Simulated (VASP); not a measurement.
An input for the unnamed code (written as the equivalent of a VASP run, and not itself run):

Unnamed-code input:
```yaml
crystal:
  lattice:
    - [0.0000000, 2.0650000, 2.0650000]
    - [2.0650000, 0.0000000, 2.0650000]
    - [2.0650000, 2.0650000, 0.0000000]
  atoms:
    - { symbol: N, position: [0.5000000, 0.5000000, 0.5000000] }
    - { symbol: W, position: [0.0000000, 0.0000000, 0.0000000] }
kpoints:
  mp_grid: { grid: [10, 10, 10] }
hamiltonian:
  xc: r2scan
  pseudopotentials: { kind: paw }
scf:
  occupations: { method: gaussian, width: 0.05 }
  max_iter: 100
relax:
  max_steps: 60
  f_tol: 0.01
  cell: {}
output: { forces: true, stress: true, eigenvalues: true }
```

**Question.** Write the VASP files for the same calculation (r2SCAN).

**Answer.** One answer among several that fit: 
**INCAR**
```
# general
SYSTEM  = WN
PREC    = Accurate
ENCUT   = 520
LREAL   = .False.   # projection in real space or not
LASPH   = .True.   # aspherical one-centre terms

# electronic loop
EDIFF   = 1E-6   # SCF stop (eV)
NELM    = 100
ALGO    = Normal   # blocked Davidson
LMAXMIX = 6   # l cut-off of mixed one-centre charges
LMIXTAU = .True.

# smearing
ISMEAR  = 0
SIGMA   = 0.05   # width (eV)

# functional
METAGGA = R2SCAN

# ions
IBRION  = 2   # conjugate gradients
NSW     = 60
ISIF    = 3
EDIFFG  = -0.01   # ionic stop

# output
LWAVE   = .False.
LCHARG  = .False.
```

### KPOINTS
```
Automatic
0
Gamma
  10 10 10
```

**POSCAR**
```
WN
1
    0.0000000000     2.0650000000     2.0650000000
    2.0650000000     0.0000000000     2.0650000000
    2.0650000000     2.0650000000     0.0000000000
N W
1 1
Direct
  0.5000000000   0.5000000000   0.5000000000
  0.0000000000   0.0000000000   0.0000000000
```

POTCAR, in this order: N W_sv (PBE.64 set). Program: vasp_std.

The two are equivalent in intent, not identical: each code has its own PAW files, so the cut-off isn't converted (ENCUT is set for VASP's; basis.ecutwfc is left out, and the unnamed code then takes the one that its files recommend); the unnamed code stops its SCF on the density residual and VASP on the energy change (EDIFF).

The structure comes from a measured WN entry (Fm-3m) of the Crystallography Open Database, whose conditions weren't checked. This run relaxes it. Symmetry was kept, so distortions that lower it aren't found.
